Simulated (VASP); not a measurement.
# EuS (rocksalt prototype) (Fm-3m) in VASP: further runs

EuS (rocksalt prototype) is run at these levels: PBE+U, RPBE+U; tasks: single point.

All numbers are computed with VASP 6.6.1; they aren't measurements. Logs are shortened: lines on timing, memory, paths and dates and some standing lists are left out, and cuts for length are marked.

## (1) The cell of the first run

It takes space group Fm-3m (No. 225, cubic). The conventional cell has a = 5.998 Å, b = 5.998 Å, c = 5.998 Å, α = 90.00°, β = 90.00°, γ = 90.00°. Eu (site symmetry m-3m) has 6 S at 3.00 Å within 3.9 Å. S (site symmetry m-3m) has 6 Eu at 3.00 Å within 3.9 Å.

## (2) Single point, PBE+U, collinear spin, ferrimagnetic start

File INCAR:

```
PREC     = Accurate       # precision mode
ENCUT    = 600            # plane-wave cutoff, eV
EDIFF    = 1E-6           # SCF threshold, eV
ISMEAR   = -1             # smearing method
SIGMA    = 0.05           # smearing width, eV
LREAL    = F              # projectors in reciprocal space
LASPH    = T              # aspherical terms in the spheres
NELM     = 200            # most SCF steps
ALGO     = Normal         # electronic algorithm
ISIF     = 2              # what is computed and relaxed
LWAVE    = F              # write WAVECAR
LCHARG   = F              # write CHGCAR
ISPIN    = 2              # spin polarisation
MAGMOM   = 7.57 7.57 -7.57 -0.02 -0.02 -0.02 # initial moments
LORBIT   = 11             # projections on sites
LMAXMIX  = 6              # l up to which the mixer works
LDAU     = T              # DFT+U
LDAUTYPE = 2            
LDAUL    = 3 -1           # shell
LDAUU    = 6 0            # U, eV
LDAUJ    = 0 0          
LDAUPRINT= 1            
GGA      = PE             # functional
NBANDS   = 48             # bands
GGA_COMPAT= F            
KPAR     = 4
```

File KPOINTS:

```
Automatic mesh
0
Gamma
  7 7 7
```

File POSCAR:

```
EuS
1.0
    0.0000000000     -2.9988572620     -2.9988572620
   -5.9977145240      0.0000000000      0.0000000000
    2.9988572620      5.9977145240     -2.9988572620
Eu S
3 3
Direct
    0.6666666670      0.6666666670      0.3333333330
    0.3333333330      0.3333333330      0.6666666670
    0.0000000000      0.0000000000      0.0000000000
    0.6666666670      0.1666666670      0.3333333330
    0.3333333330      0.8333333330      0.6666666670
    0.0000000000      0.5000000000      0.0000000000
```

Potentials or basis: VASP PAW PBE potentials, release 64 (Eu, S).

Command:

```
> cat potpaw_PBE.64/Eu/POTCAR potpaw_PBE.64/S/POTCAR > POTCAR
> mpirun -np 4 vasp_std > vasp.out
```

OUTCAR:

```text
PREC = Accurate
   ENCUT = 600
   EDIFF = 1E-6
   ISMEAR = -1
   LREAL = F
   LASPH = T
   NELM = 200
   ISIF = 2
   ISPIN = 2
   LORBIT = 11
   GGA = PE

 ion  position               nearest neighbor table
   1  0.667  0.667  0.333-   6 3.00   4 3.00   5 3.00   4 3.00   6 3.00   5 3.00
   2  0.333  0.333  0.667-   6 3.00   5 3.00   6 3.00   5 3.00   4 3.00   4 3.00
   3  0.000  0.000  0.000-   4 3.00   5 3.00   4 3.00   6 3.00   6 3.00   5 3.00
   4  0.667  0.167  0.333-   3 3.00   1 3.00   2 3.00   1 3.00   3 3.00   2 3.00
   5  0.333  0.833  0.667-   3 3.00   2 3.00   3 3.00   2 3.00   1 3.00   1 3.00
   6  0.000  0.500  0.000-   1 3.00   2 3.00   1 3.00   3 3.00   3 3.00   2 3.00

  LATTYP: Found a body centered orthorhombic cell.
 ALAT       =     4.2410246115
 B/A-ratio  =     1.4142135624
 C/A-ratio  =     3.0000000000

  Lattice vectors:

 A1 = (  -2.9988572620,  -5.9977145240,   2.9988572620)
 A2 = (   2.9988572620,  -2.9988572620,   5.9977145240)
 A3 = (  -2.9988572620,   5.9977145240,  -2.9988572620)

Analysis of symmetry for initial positions (statically):
=====================================================================
 Subroutine PRICEL returns following result:

  LATTYP: Found a face centered cubic cell.
 ALAT       =     5.9977145150

  Lattice vectors:

 A1 = (   0.0000000090,  -2.9988572530,  -2.9988572620)
 A2 = (  -2.9988572590,  -2.9988572590,   0.0000000000)
 A3 = (  -2.9988572560,   0.0000000060,  -2.9988572620)

   3 primitive cells build up your supercell.

 Routine SETGRP: Setting up the symmetry group for a
 body centered orthorhombic supercell.

 Subroutine GETGRP returns: Found  8 space group operations
 (whereof  8 operations were pure point group operations)
 out of a pool of  8 trial point group operations.

The static configuration has the point symmetry D_2h.

Analysis of symmetry for dynamics (positions and initial velocities):
=====================================================================
 Subroutine PRICEL returns following result:

  LATTYP: Found a face centered cubic cell.
 ALAT       =     5.9977145150

  Lattice vectors:

 A1 = (   0.0000000090,  -2.9988572530,  -2.9988572620)
 A2 = (  -2.9988572590,  -2.9988572590,   0.0000000000)
 A3 = (  -2.9988572560,   0.0000000060,  -2.9988572620)

   3 primitive cells build up your supercell.

 Routine SETGRP: Setting up the symmetry group for a
 body centered orthorhombic supercell.

 Subroutine GETGRP returns: Found  8 space group operations
 (whereof  8 operations were pure point group operations)
 out of a pool of  8 trial point group operations.

The dynamic configuration has the point symmetry D_2h.

Analysis of structural, dynamic, and magnetic symmetry:
[... 140 lines left out ...]
  volume/ion in A,a.u.               =      26.97       182.00
  Fermi-wavevector in a.u.,A,eV,Ry     =   1.232211  2.328541 20.658314  1.518343
  Thomas-Fermi vector in A             =   2.366990
   LORBIT       =     11    0 simple, 1 ext, 2 COOP (PROOUT), +10 PAW based schemes
 LDA+U is selected, type is set to LDAUTYPE =  2
   angular momentum for each species LDAUL =     3   -1
   U (eV)           for each species LDAUU =   6.0  0.0
   J (eV)           for each species LDAUJ =   0.0  0.0
   GGA     = PE    functional components
   LHFCALC =     F    Hartree Fock is set to
   AEXX    =    0.0000 exact exchange contribution
   IVDW    =     0    specifies the selected vdW correction
   LEPSILON=     F    determine dielectric tensor
   LRPA    =     F    only Hartree local field effects (RPA)
 spin polarized calculation
  energy-cutoff  :      600.00
  volume of cell :      161.81
 maximum number of plane-waves:      5440
 NGX is ok and might be reduce to    36
   NGX = 17   NGY = 23   NGZ = 29

atom =   1  type =  1  l = 3

 onsite density matrix

spin component  1
[... 103 lines left out ...]
  o =  0.0001  v = -0.0000  1.0000  0.0000 -0.0000  0.0008 -0.0000 -0.0011  0.0000  0.0000  0.0000  0.0000  0.0000  0.0000  0.0000      0.0000  0.0000  0.0000  0.0000  0.0000  0.0000  0.0000  0.0000  0.0000  0.0000  0.0000  0.0000  0.0000  0.0000
  o =  0.0007  v = -0.4300 -0.0000  0.5613 -0.0037  0.0000 -0.7071  0.0000  0.0000  0.0000  0.0000  0.0000  0.0000  0.0000  0.0000      0.0000  0.0000  0.0000  0.0000  0.0000  0.0000  0.0000  0.0000  0.0000  0.0000  0.0000  0.0000  0.0000  0.0000
  o =  0.0007  v = -0.0000  0.0000  0.0000  0.0000  0.7906  0.0000  0.6124  0.0000  0.0000  0.0000  0.0000  0.0000  0.0000  0.0000      0.0000  0.0000  0.0000  0.0000  0.0000  0.0000  0.0000  0.0000  0.0000  0.0000  0.0000  0.0000  0.0000  0.0000
  o =  0.0007  v =  0.4376  0.0000 -0.5555  0.0058  0.0000 -0.7071  0.0000  0.0000  0.0000  0.0000  0.0000  0.0000  0.0000  0.0000      0.0000  0.0000  0.0000  0.0000  0.0000  0.0000  0.0000  0.0000  0.0000  0.0000  0.0000  0.0000  0.0000  0.0000
  o =  0.0023  v = -0.5613  0.0000 -0.4300  0.7071  0.0000 -0.0037 -0.0000  0.0000  0.0000  0.0000  0.0000  0.0000  0.0000  0.0000      0.0000  0.0000  0.0000  0.0000  0.0000  0.0000  0.0000  0.0000  0.0000  0.0000  0.0000  0.0000  0.0000  0.0000
  o =  0.0023  v =  0.5555 -0.0000  0.4376  0.7071 -0.0000  0.0058  0.0000  0.0000  0.0000  0.0000  0.0000  0.0000  0.0000  0.0000      0.0000  0.0000  0.0000  0.0000  0.0000  0.0000  0.0000  0.0000  0.0000  0.0000  0.0000  0.0000  0.0000  0.0000
  o =  0.0024  v = -0.0000  0.0014 -0.0000  0.0000 -0.6124  0.0000  0.7906  0.0000  0.0000  0.0000  0.0000  0.0000  0.0000  0.0000      0.0000  0.0000  0.0000  0.0000  0.0000  0.0000  0.0000  0.0000  0.0000  0.0000  0.0000  0.0000  0.0000  0.0000
  o =  0.9755  v =  0.0000  0.0000  0.0000  0.0000  0.0000  0.0000  0.0000  0.4659  0.0000  0.5319 -0.6941  0.0000 -0.1352  0.0000      0.0000  0.0000  0.0000  0.0000  0.0000  0.0000  0.0000  0.0000  0.0000  0.0000  0.0000  0.0000  0.0000  0.0000
  o =  0.9759  v =  0.0000  0.0000  0.0000  0.0000  0.0000  0.0000  0.0000 -0.5555  0.0000 -0.4375 -0.7071 -0.0000 -0.0056 -0.0000      0.0000  0.0000  0.0000  0.0000  0.0000  0.0000  0.0000  0.0000  0.0000  0.0000  0.0000  0.0000  0.0000  0.0000
  o =  0.9761  v =  0.0000  0.0000  0.0000  0.0000  0.0000  0.0000  0.0000  0.0000 -0.1653 -0.0000 -0.0000  0.6040 -0.0000 -0.7797      0.0000  0.0000  0.0000  0.0000  0.0000  0.0000  0.0000  0.0000  0.0000  0.0000  0.0000  0.0000  0.0000  0.0000
  o =  0.9761  v =  0.0000  0.0000  0.0000  0.0000  0.0000  0.0000  0.0000  0.0000 -0.9862 -0.0000 -0.0000 -0.1012 -0.0000  0.1307      0.0000  0.0000  0.0000  0.0000  0.0000  0.0000  0.0000  0.0000  0.0000  0.0000  0.0000  0.0000  0.0000  0.0000
  o =  0.9770  v =  0.0000  0.0000  0.0000  0.0000  0.0000  0.0000  0.0000 -0.5319 -0.0000  0.4659  0.1352 -0.0000 -0.6941 -0.0000      0.0000  0.0000  0.0000  0.0000  0.0000  0.0000  0.0000  0.0000  0.0000  0.0000  0.0000  0.0000  0.0000  0.0000
  o =  0.9771  v =  0.0000  0.0000  0.0000  0.0000  0.0000  0.0000  0.0000 -0.4375 -0.0000  0.5555 -0.0056  0.0000  0.7071  0.0000      0.0000  0.0000  0.0000  0.0000  0.0000  0.0000  0.0000  0.0000  0.0000  0.0000  0.0000  0.0000  0.0000  0.0000
  o =  0.9772  v =  0.0000  0.0000  0.0000  0.0000  0.0000  0.0000  0.0000  0.0000 -0.0000 -0.0000  0.0000  0.7906 -0.0000  0.6124      0.0000  0.0000  0.0000  0.0000  0.0000  0.0000  0.0000  0.0000  0.0000  0.0000  0.0000  0.0000  0.0000  0.0000

 number of electron      68.9999998 magnetization       6.9999976

 Free energy of the ion-electron system (eV)
  ---------------------------------------------------
  ext. energy  EPLUGINS =         0.00000000
  ---------------------------------------------------
  free energy    TOTEN  =       -57.42383060 eV

  energy without entropy =      -57.42382489  energy(sigma->0) =      -57.42382775

 E-fermi :   3.3850     XC(G=0):  -9.4568

 val. band max:        2.9168874005   @ k =   0.0000   0.0000   0.0000
 cond. band min:       3.8133422800   @ k =   0.0000   0.1429   0.4286
 fundamental gap:      0.8964548796
 Fermi energy:         3.3850218969

 spin component 1

 k-point     1 :       0.0000    0.0000    0.0000
  band No.  band energies     occupation
      1     -36.5423      1.00000
      2     -36.5318      1.00000
      3     -33.3815      1.00000
      4     -15.6482      1.00000
      5     -15.6003      1.00000
      6     -15.5121      1.00000
[... 2345 lines left out ...]
     45      10.0092      0.00000
     46      10.2175      0.00000

 [... further k-points ...]

 [bands above 46 left out]

------------------------ aborting loop because EDIFF is reached ----------------------------------------

  FORCE on cell =-STRESS in cart. coord.  units (eV):
  Direction    XX          YY          ZZ          XY          YZ          ZX
  --------------------------------------------------------------------------------------
  -------------------------------------------------------------------------------------
  Total        0.1236138      0.0975281      0.0975281      0.0000000     -0.0167567      0.0000000
  in kB        1.2239362      0.9656546      0.9656546      0.0000000     -0.1659127      0.0000000
  external PRESSURE =       1.0517485 kB  Pullay stress =       0.0000000 kB

 VOLUME and BASIS-vectors are now :
 -----------------------------------------------------------------------------
  energy-cutoff  :      600.00
  volume of cell :      161.81
      direct lattice vectors                 reciprocal lattice vectors
     0.000000000 -2.998857262 -2.998857262     0.000000000 -0.111153451 -0.222306902
    -5.997714524  0.000000000  0.000000000    -0.166730176  0.055576725 -0.055576725
     2.998857262  5.997714524 -2.998857262     0.000000000  0.111153451 -0.111153451

 POSITION                                       TOTAL-FORCE (eV/Angst)
 -----------------------------------------------------------------------------------
     -2.99886     -0.00000     -2.99886         0.000000      0.003203     -0.003203
      0.00000      2.99886     -2.99886        -0.000000     -0.003203      0.003203
      0.00000      0.00000      0.00000        -0.000000     -0.000000     -0.000000
     -0.00000     -0.00000     -2.99886        -0.000000      0.001063     -0.001063
     -2.99886      2.99886     -2.99886        -0.000000     -0.001063      0.001063
     -2.99886      0.00000      0.00000         0.000000     -0.000000     -0.000000
 -----------------------------------------------------------------------------------
    total drift:                               -0.000000     -0.000000     -0.000000

  FREE ENERGIE OF THE ION-ELECTRON SYSTEM (eV)
  ---------------------------------------------------
  free  energy   TOTEN  =       -57.4238306034 eV

  energy  without entropy=      -57.4238248950  energy(sigma->0) =      -57.42382775

 total charge

# of ion       s       p       d       f       tot
--------------------------------------------------
    1        2.029   5.788   0.233   6.834  14.883
    2        2.029   5.788   0.233   6.834  14.883
    3        2.029   5.789   0.232   6.836  14.885
    4        1.317   2.445   0.000   0.000   3.761
    5        1.317   2.445   0.000   0.000   3.761
    6        1.316   2.445   0.000   0.000   3.761
--------------------------------------------------
tot         10.035  24.699   0.698  20.504  55.936

 magnetization (x)

# of ion       s       p       d       f       tot
--------------------------------------------------
    1       -0.015  -0.118   0.039   6.816   6.722
    2       -0.015  -0.118   0.039   6.816   6.722
    3        0.015   0.118  -0.034  -6.819  -6.720
    4       -0.002  -0.018   0.000   0.000  -0.020
    5       -0.002  -0.018   0.000   0.000  -0.020
    6       -0.002  -0.019   0.000   0.000  -0.020
--------------------------------------------------
tot         -0.022  -0.173   0.043   6.814   6.663
```

It took 7.7 min on 4 MPI ranks of Intel Xeon 6975P-C (Granite Rapids), shared host; peak memory 1 GiB.

What came out:

| Item | Value |
| --- | --- |
| Free energy | -57.4238 eV |
| Pressure | 0.1 GPa |
| Band gap on the k mesh | 0.90 eV |
| Net moment | 7.00 μB per cell |
| Site moments | Eu +6.72, -6.72; S -0.02 μB |
| Valence electrons inside the program's atomic spheres | Eu 14.88; S 3.76 |

Eigenvalues of the final occupation matrices:
| site | spin | trace | eigenvalues |
| --- | --- | --- | --- |
| site 1 f | 1 | 6.83 | 0.98 0.98 0.98 0.98 0.98 0.98 0.98 |
| site 1 f | 2 | 0.01 | 0.00 0.00 0.00 0.00 0.00 0.00 0.00 |
| site 2 f | 1 | 6.83 | 0.98 0.98 0.98 0.98 0.98 0.98 0.98 |
| site 2 f | 2 | 0.01 | 0.00 0.00 0.00 0.00 0.00 0.00 0.00 |
| site 3 f | 1 | 0.01 | 0.00 0.00 0.00 0.00 0.00 0.00 0.00 |
| site 3 f | 2 | 6.83 | 0.98 0.98 0.98 0.98 0.98 0.98 0.98 |

Caveat: spin-orbit coupling is left out, which moves the levels of the heavy elements.

## (3) Single point, RPBE+U, collinear spin, ferrimagnetic start

File INCAR:

```
SYSTEM = EuS
  PREC = Accurate
  ENCUT = 600
  EDIFF = 1E-6
  ISMEAR = -1
  SIGMA = 0.05
  LREAL = .False.
  LASPH = .True.
  NELM = 200
  ALGO = Normal
  ISIF = 2
  LWAVE = .False.
  LCHARG = .False.
  ISPIN = 2
  MAGMOM = 7.57 7.57 -7.57 -0.02 -0.02 -0.02
  LORBIT = 11
  LMAXMIX = 6
  LDAU = .True.
  LDAUTYPE = 2
  LDAUL = 3 -1
  LDAUU = 6 0
  LDAUJ = 0 0
  LDAUPRINT = 1
  GGA = RP
  NBANDS = 48
  GGA_COMPAT = .False.
  KPAR = 4
```

File KPOINTS:

```
regular mesh
0
Gamma
  7 7 7
  0 0 0
```

POSCAR is that of step 2.

Potentials or basis: VASP PAW PBE potentials, release 64 (Eu, S).

Command:

```
> cat potpaw_PBE.64/Eu/POTCAR potpaw_PBE.64/S/POTCAR > POTCAR
> mpirun -np 4 vasp_std > vasp.out
```

OUTCAR:

```text
SYSTEM = EuS
   PREC = Accurate
   ENCUT = 600
   EDIFF = 1E-6
   ISMEAR = -1
   LREAL = .False.
   LASPH = .True.
   NELM = 200
   ISIF = 2
   ISPIN = 2
   LORBIT = 11
   GGA = RP

 ion  position               nearest neighbor table
   1  0.667  0.667  0.333-   6 3.00   4 3.00   5 3.00   4 3.00   6 3.00   5 3.00
   2  0.333  0.333  0.667-   6 3.00   5 3.00   6 3.00   5 3.00   4 3.00   4 3.00
[... 2748 lines left out ...]
 -----------------------------------------------------------------------------------
     -2.99886     -0.00000     -2.99886        -0.000000      0.003299     -0.003299
      0.00000      2.99886     -2.99886         0.000000     -0.003299      0.003299
      0.00000      0.00000      0.00000         0.000000     -0.000000     -0.000000
     -0.00000     -0.00000     -2.99886        -0.000000      0.000993     -0.000993
     -2.99886      2.99886     -2.99886         0.000000     -0.000993      0.000993
     -2.99886      0.00000      0.00000         0.000000     -0.000000     -0.000000
 -----------------------------------------------------------------------------------
    total drift:                               -0.000000      0.000000     -0.000000

  FREE ENERGIE OF THE ION-ELECTRON SYSTEM (eV)
  ---------------------------------------------------
  free  energy   TOTEN  =       -55.9151720859 eV

  energy  without entropy=      -55.9151702864  energy(sigma->0) =      -55.91517119

 total charge

# of ion       s       p       d       f       tot
--------------------------------------------------
    1        2.031   5.814   0.229   6.839  14.913
    2        2.031   5.814   0.229   6.839  14.913
    3        2.031   5.815   0.227   6.842  14.914
    4        1.318   2.464   0.000   0.000   3.782
    5        1.318   2.464   0.000   0.000   3.782
    6        1.318   2.464   0.000   0.000   3.782
--------------------------------------------------
tot         10.046  24.834   0.684  20.520  56.085

 magnetization (x)

# of ion       s       p       d       f       tot
--------------------------------------------------
    1       -0.017  -0.122   0.039   6.822   6.722
    2       -0.017  -0.122   0.039   6.822   6.722
    3        0.016   0.122  -0.034  -6.824  -6.721
    4       -0.002  -0.019   0.000   0.000  -0.021
    5       -0.002  -0.019   0.000   0.000  -0.021
    6       -0.002  -0.019   0.000   0.000  -0.021
--------------------------------------------------
tot         -0.023  -0.179   0.043   6.819   6.660
```

stdout:

```text
POSCAR found type information on POSCAR EuS
 POSCAR found :  2 types and       6 ions
 scaLAPACK will be used
 -----------------------------------------------------------------------------
|                                                                             |
|                                                                             |
|     You enforced a specific xc type in the INCAR file but a different       |
|     I HOPE YOU KNOW WHAT YOU ARE DOING!                                     |
|                                                                             |
 -----------------------------------------------------------------------------

 LDA part: xc-table for (Slater+PW92), standard interpolation
 POSCAR, INCAR and KPOINTS ok, starting setup
 FFT: planning ... GRIDC
 FFT: planning ... GRID_SOFT
 FFT: planning ... GRID
 WAVECAR not read
 entering main loop
```

Wall time 11 min (4 MPI ranks of AMD EPYC 9R45 (Zen 5), shared host); peak memory 1 GiB.

What came out:

| Item | Value |
| --- | --- |
| Free energy | -55.9152 eV |
| Pressure | 2.3 GPa |
| Band gap on the k mesh | 1.03 eV |
| Net moment | 7.00 μB per cell |
| Site moments | Eu +6.72, -6.72; S -0.02 μB |
| Valence electrons inside the program's atomic spheres | Eu 14.91; S 3.78 |

Eigenvalues of the final occupation matrices:
| site | spin | trace | eigenvalues |
| --- | --- | --- | --- |
| site 1 f | 1 | 6.84 | 0.98 0.98 0.98 0.98 0.98 0.98 0.98 |
| site 1 f | 2 | 0.01 | 0.00 0.00 0.00 0.00 0.00 0.00 0.00 |
| site 2 f | 1 | 6.84 | 0.98 0.98 0.98 0.98 0.98 0.98 0.98 |
| site 2 f | 2 | 0.01 | 0.00 0.00 0.00 0.00 0.00 0.00 0.00 |
| site 3 f | 1 | 0.01 | 0.00 0.00 0.00 0.00 0.00 0.00 0.00 |
| site 3 f | 2 | 6.84 | 0.98 0.98 0.98 0.98 0.98 0.98 0.98 |

Caveat: the PAW data sets were made with another functional, which shifts forces and pressure a little; spin-orbit coupling is left out, which moves the levels of the heavy elements. The state reached can hang on the start; a lower one may exist.

(Continued in part 2 of 2.)
